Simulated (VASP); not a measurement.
All values below come from LDA (Ceperley-Alder, Perdew-Zunger), VASP's LDA PAW potentials (set 64) (plane waves; VASP 6.6.1).

Input for VASP

INCAR:
```
SYSTEM=KBr
PREC=Accurate; ENCUT=500; LREAL=.FALSE.
LASPH=.TRUE.
EDIFF=1E-6; NELM=100; ALGO=Normal
LMAXMIX=4
ISMEAR=0; SIGMA=0.05
IBRION=2; NSW=40; ISIF=3
EDIFFG=-0.02; PSTRESS=100
LWAVE=.FALSE.; LCHARG=.FALSE.
```

File POSCAR:
```
KBr
1.0
  0.0000000000   3.0220998931   3.0220998931
  3.0220998931   0.0000000000   3.0220998931
  3.0220998931   3.0220998931   0.0000000000
K Br
1 1
Cartesian
  0.0000000000   0.0000000000   0.0000000000
  3.0220998931   3.0220998931   3.0220998931
```

**KPOINTS**
```
Automatic mesh
0
Gamma
8 8 8
0 0 0
```

POTCAR, in this order: K_sv Br (LDA.64 set). Program: vasp_std.

The resulting files:

### OUTCAR
```
 ion  position               nearest neighbor table
   1  0.000  0.000  0.000-   2 3.02   2 3.02   2 3.02   2 3.02   2 3.02   2 3.02
   2  0.500  0.500  0.500-   1 3.02   1 3.02   1 3.02   1 3.02   1 3.02   1 3.02
  LATTYP: Found a face centered cubic cell.
 ALAT       =     6.0441997862
 Subroutine PRICEL returns:
 Original cell was already a primitive cell.
 Subroutine GETGRP returns: Found 48 space group operations
The static configuration has the point symmetry O_h .
The dynamic configuration has the point symmetry O_h .
 Subroutine INISYM returns: Found 48 space group operations
 Subroutine IBZKPT returns following result:
 Found     29 irreducible k-points:

 Following reciprocal coordinates:
            Coordinates               Weight
  0.000000  0.000000  0.000000      1.000000
  0.125000  0.000000  0.000000      8.000000
  0.250000  0.000000  0.000000      8.000000
  0.375000  0.000000  0.000000      8.000000
  0.500000  0.000000  0.000000      4.000000
  0.125000  0.125000  0.000000      6.000000
  0.250000  0.125000  0.000000     24.000000
  0.375000  0.125000  0.000000     24.000000
  0.500000  0.125000  0.000000     24.000000
 -0.375000  0.125000  0.000000     24.000000
 -0.250000  0.125000  0.000000     24.000000
 -0.125000  0.125000  0.000000     12.000000
  0.250000  0.250000  0.000000      6.000000
  0.375000  0.250000  0.000000     24.000000
  0.500000  0.250000  0.000000     24.000000
 -0.375000  0.250000  0.000000     24.000000
 -0.250000  0.250000  0.000000     12.000000
  0.375000  0.375000  0.000000      6.000000
  0.500000  0.375000  0.000000     24.000000
 -0.375000  0.375000  0.000000     12.000000
  0.500000  0.500000  0.000000      3.000000
  0.375000  0.250000  0.125000     24.000000
  0.500000  0.250000  0.125000     48.000000
 -0.375000  0.250000  0.125000     24.000000
...
```

File OSZICAR:
```
       N       E                     dE             d eps       ncg     rms          rms(c)
DAV:   1     0.106632080251E+03    0.10663E+03   -0.71706E+03   696   0.118E+03
DAV:   2     0.424461983796E-01   -0.10659E+03   -0.96260E+02   840   0.293E+02
DAV:   3    -0.660040521839E+01   -0.66429E+01   -0.65863E+01   908   0.645E+01
DAV:   4    -0.686113666126E+01   -0.26073E+00   -0.26045E+00  1180   0.123E+01
DAV:   5    -0.686316006771E+01   -0.20234E-02   -0.20233E-02   912   0.988E-01    0.585E+00
DAV:   6    -0.672395048379E+01    0.13921E+00   -0.21684E-01   848   0.285E+00    0.409E+00
DAV:   7    -0.670497138603E+01    0.18979E-01   -0.10868E-01   888   0.212E+00    0.143E+00
DAV:   8    -0.670473866010E+01    0.23273E-03   -0.13541E-02   916   0.109E+00    0.163E-01
DAV:   9    -0.670475880365E+01   -0.20144E-04   -0.32193E-04   912   0.142E-01    0.686E-02
DAV:  10    -0.670479199137E+01   -0.33188E-04   -0.71786E-05   924   0.634E-02    0.376E-02
DAV:  11    -0.670478872008E+01    0.32713E-05   -0.15347E-05   880   0.329E-02    0.289E-03
DAV:  12    -0.670478889933E+01   -0.17925E-06   -0.50379E-07   628   0.630E-03
   1 F= -.32593396E+01 E0= -.32593396E+01  d E =-.325934E+01
       N       E                     dE             d eps       ncg     rms          rms(c)
DAV:   1    -0.795195858378E+01   -0.12472E+01   -0.38261E+01   884   0.693E+01    0.849E+00
DAV:   2    -0.666495293696E+01    0.12870E+01   -0.28098E+00   760   0.183E+01    0.310E+00
DAV:   3    -0.635060338879E+01    0.31435E+00   -0.11989E+00  1164   0.101E+01    0.188E+00
DAV:   4    -0.635754900970E+01   -0.69456E-02   -0.35257E-02  1044   0.114E+00    0.117E+00
DAV:   5    -0.636395662189E+01   -0.64076E-02   -0.14192E-02  1096   0.686E-01    0.173E-01
DAV:   6    -0.636455926219E+01   -0.60264E-03   -0.64876E-04  1308   0.166E-01    0.633E-02
DAV:   7    -0.636461796322E+01   -0.58701E-04   -0.44516E-05  1172   0.536E-02    0.102E-02
DAV:   8    -0.636461844541E+01   -0.48219E-06   -0.24435E-06   780   0.185E-02
   2 F= -.33340395E+01 E0= -.33340395E+01  d E =-.746999E-01
       N       E                     dE             d eps       ncg     rms          rms(c)
DAV:   1    -0.657045514580E+01   -0.20584E+00   -0.23200E+00   868   0.173E+01    0.193E+00
DAV:   2    -0.649603525423E+01    0.74420E-01   -0.18966E-01   868   0.442E+00    0.939E-01
DAV:   3    -0.647499216325E+01    0.21043E-01   -0.63529E-02  1180   0.234E+00    0.780E-01
DAV:   4    -0.647554007996E+01   -0.54792E-03   -0.17516E-03  1136   0.293E-01    0.304E-01
DAV:   5    -0.647564033177E+01   -0.10025E-03   -0.20388E-03  1188   0.275E-01    0.508E-02
DAV:   6    -0.647563007570E+01    0.10256E-04   -0.28004E-05   864   0.520E-02    0.205E-02
DAV:   7    -0.647563141453E+01   -0.13388E-05   -0.10779E-05  1104   0.248E-02    0.411E-03
DAV:   8    -0.647563119050E+01    0.22403E-06   -0.32371E-07   512   0.807E-03
   3 F= -.33448501E+01 E0= -.33448501E+01  d E =-.855105E-01
```

OUTCAR:
```
------------------------ aborting loop because EDIFF is reached ----------------------------------------
  FORCE on cell =-STRESS in cart. coord.  units (eV):
  Direction    XX          YY          ZZ          XY          YZ          ZX
  --------------------------------------------------------------------------------------
  Total        3.1352973      3.1352973      3.1352973      0.0000000      0.0000000      0.0000000
  in kB      100.1442525    100.1442525    100.1442525      0.0000000      0.0000000      0.0000000
  external PRESSURE =       0.1442525 kB  Pullay stress =     100.0000000 kB
  volume of cell :       50.16
      direct lattice vectors                 reciprocal lattice vectors
     0.000000000  2.927146299  2.927146299    -0.170814831  0.170814831  0.170814831
     2.927146299  0.000000000  2.927146299     0.170814831 -0.170814831  0.170814831
     2.927146299  2.927146299  0.000000000     0.170814831  0.170814831 -0.170814831
  FREE ENERGIE OF THE ION-ELECTRON SYSTEM (eV)
  ---------------------------------------------------
  free  energy   TOTEN  =        -6.4756311905 eV

  energy  without entropy=       -6.4756311905  energy(sigma->0) =       -6.47563119
  enthalpy is  TOTEN    =        -3.3448501133 eV   P V=        3.1307810772

 reached required accuracy - stopping structural energy minimisation
```
(Selected blocks of OUTCAR.)

CONTCAR:
```
KBr
   1.00000000000000
     0.0000000000000000    2.9271462985953591    2.9271462985953591
     2.9271462985953591    0.0000000000000000    2.9271462985953591
     2.9271462985953591    2.9271462985953591    0.0000000000000000
  K               Br
     1     1
Direct
     0.0000000000000000    0.0000000000000000    0.0000000000000000
     0.5000000000000000    0.5000000000000000    0.5000000000000000
```

Energy and stress use the plane-wave basis of the starting cell.

The compound is KBr in the rock salt structure. This run relaxes it under an external pressure of 10 GPa, where real KBr has already gone over to the CsCl structure, so the result describes a phase that isn't the stable one. Symmetry was kept, so distortions that lower it aren't found.
